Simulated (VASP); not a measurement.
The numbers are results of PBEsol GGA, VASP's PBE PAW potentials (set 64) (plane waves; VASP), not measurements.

VASP ran on this input.

### KPOINTS
```
kpoints
0
Gamma
10 10 10
0 0 0
```

### INCAR
```
SYSTEM = Sn
PREC = Accurate; ENCUT = 500; LREAL = .FALSE.
LASPH = .TRUE.
EDIFF = 1E-6; NELM = 100; ALGO = Normal
LMAXMIX = 4
ISMEAR = 1; SIGMA = 0.1
GGA = PS
IBRION = 2; NSW = 40; ISIF = 3
EDIFFG = -0.02; PSTRESS = 100
LWAVE = .FALSE.; LCHARG = .FALSE.
```

**POSCAR**
```
Sn
1
    0.0000000000     3.1666336792     3.1666336792
    3.1666336792     0.0000000000     3.1666336792
    3.1666336792     3.1666336792     0.0000000000
Sn
2
Direct
  0.0000000000   0.0000000000   0.0000000000
  0.2500000000   0.2500000000   0.2500000000
```

POTCAR, in this order: Sn_d (PBE.64 set). Program: vasp_std.

Output

### OSZICAR
```
       N       E                     dE             d eps       ncg     rms          rms(c)
DAV:   1     0.203040193415E+03    0.20304E+03   -0.14774E+04  1702   0.224E+03
DAV:   2     0.107099663530E+02   -0.19233E+03   -0.19013E+03  1700   0.443E+02
DAV:   3    -0.788833560538E+01   -0.18598E+02   -0.18488E+02  1870   0.144E+02
DAV:   4    -0.847841326675E+01   -0.59008E+00   -0.58958E+00  1914   0.282E+01
DAV:   5    -0.850085692804E+01   -0.22444E-01   -0.22443E-01  2304   0.502E+00    0.368E+00
DAV:   6    -0.841338659242E+01    0.87470E-01   -0.49452E-02  2196   0.325E+00    0.210E+00
DAV:   7    -0.837019596868E+01    0.43191E-01   -0.73692E-02  1836   0.312E+00    0.178E-01
DAV:   8    -0.837128874722E+01   -0.10928E-02   -0.75415E-03  1790   0.115E+00    0.708E-02
DAV:   9    -0.837155107687E+01   -0.26233E-03   -0.37863E-04  2092   0.145E-01    0.165E-02
DAV:  10    -0.837155092166E+01    0.15521E-06   -0.19853E-05  2196   0.496E-02    0.691E-03
DAV:  11    -0.837155215844E+01   -0.12368E-05   -0.28251E-06  1374   0.121E-02    0.196E-03
DAV:  12    -0.837155227658E+01   -0.11814E-06   -0.14814E-07   938   0.574E-03
   1 F= -.44077417E+01 E0= -.44077484E+01  d E =-.440774E+01
       N       E                     dE             d eps       ncg     rms          rms(c)
DAV:   1    -0.149119795230E+02   -0.65404E+01   -0.12731E+02  1946   0.174E+02    0.151E+01
DAV:   2    -0.893639133891E+01    0.59756E+01   -0.13163E+01  2142   0.749E+01    0.598E+00
DAV:   3    -0.786647582090E+01    0.10699E+01   -0.25784E+00  2196   0.286E+01    0.130E+00
DAV:   4    -0.778743983977E+01    0.79036E-01   -0.16535E-01  1998   0.361E+00    0.187E-01
DAV:   5    -0.778716457024E+01    0.27527E-03   -0.46292E-03  2230   0.879E-01    0.114E-01
DAV:   6    -0.778659918199E+01    0.56539E-03   -0.12807E-03  1756   0.463E-01    0.258E-02
DAV:   7    -0.778659419858E+01    0.49834E-05   -0.84550E-05  2206   0.132E-01    0.932E-03
DAV:   8    -0.778659660309E+01   -0.24045E-05   -0.17405E-05  1724   0.467E-02    0.592E-03
DAV:   9    -0.778659690005E+01   -0.29696E-06   -0.15074E-06  1196   0.178E-02
   2 F= -.43665624E+01 E0= -.43665724E+01  d E =0.411793E-01
       N       E                     dE             d eps       ncg     rms          rms(c)
DAV:   1    -0.101706801015E+02   -0.23841E+01   -0.47079E+01  1844   0.139E+02    0.747E+00
DAV:   2    -0.860548003036E+01    0.15652E+01   -0.26443E+00  2152   0.301E+01    0.343E+00
DAV:   3    -0.820689549153E+01    0.39858E+00   -0.12836E+00  2216   0.196E+01    0.500E-01
DAV:   4    -0.818895039873E+01    0.17945E-01   -0.85078E-02  2154   0.418E+00    0.185E-01
DAV:   5    -0.818693769595E+01    0.20127E-02   -0.45321E-03  2304   0.112E+00    0.577E-02
DAV:   6    -0.818663352417E+01    0.30417E-03   -0.56080E-04  2256   0.218E-01    0.177E-02
DAV:   7    -0.818662314898E+01    0.10375E-04   -0.44340E-05  2174   0.885E-02    0.519E-03
DAV:   8    -0.818662451718E+01   -0.13682E-05   -0.21775E-06  1502   0.126E-02    0.183E-03
DAV:   9    -0.818662473644E+01   -0.21927E-06   -0.51091E-07   886   0.120E-02
   3 F= -.44762418E+01 E0= -.44762859E+01  d E =-.685001E-01
```

### OUTCAR
```
------------------------ aborting loop because EDIFF is reached ----------------------------------------
  FORCE on cell =-STRESS in cart. coord.  units (eV):
  Direction    XX          YY          ZZ          XY          YZ          ZX
  --------------------------------------------------------------------------------------
  Total        3.6735467      3.6735467      3.6735467      0.0000000      0.0000000      0.0000000
  in kB       99.0072120     99.0072120     99.0072120      0.0000000      0.0000000      0.0000000
  external PRESSURE =      -0.9927880 kB  Pullay stress =     100.0000000 kB
  volume of cell :       59.45
      direct lattice vectors                 reciprocal lattice vectors
    -0.000000000  3.097655426  3.097655426    -0.161412401  0.161412401  0.161412401
     3.097655426  0.000000000  3.097655426     0.161412401 -0.161412401  0.161412401
     3.097655426  3.097655426 -0.000000000     0.161412401  0.161412401 -0.161412401
 POSITION                                       TOTAL-FORCE (eV/Angst)
 -----------------------------------------------------------------------------------
      0.00000      0.00000     -0.00000        -0.000000     -0.000000     -0.000000
      1.54883      1.54883      1.54883         0.000000      0.000000      0.000000
 -----------------------------------------------------------------------------------
    total drift:                                0.000000      0.000000      0.000000
  FREE ENERGIE OF THE ION-ELECTRON SYSTEM (eV)
  ---------------------------------------------------
  free  energy   TOTEN  =        -8.1866247364 eV

  energy  without entropy=       -8.1867569785  energy(sigma->0) =       -8.18666882
  enthalpy is  TOTEN    =        -4.4762418102 eV   P V=        3.7103829263

 reached required accuracy - stopping structural energy minimisation
```
(Selected blocks of OUTCAR.)

File CONTCAR:
```
Sn
   1.00000000000000
    -0.0000000000000000    3.0976554263241507    3.0976554263241507
     3.0976554263241507    0.0000000000000000    3.0976554263241507
     3.0976554263241507    3.0976554263241507   -0.0000000000000000
  Sn
     2
Direct
     0.0000000000000000    0.0000000000000000    0.0000000000000000
     0.2500000000000000    0.2500000000000000    0.2500000000000000
```

Energy and stress use the plane-wave basis of the starting cell.

The compound is Sn in the diamond structure, grey tin, stable below 13 °C at ambient pressure. This run relaxes it under an external pressure of 10 GPa, where denser phases of tin are stable, so the compressed diamond cell is hypothetical. Symmetry was kept, so distortions that lower it aren't found.
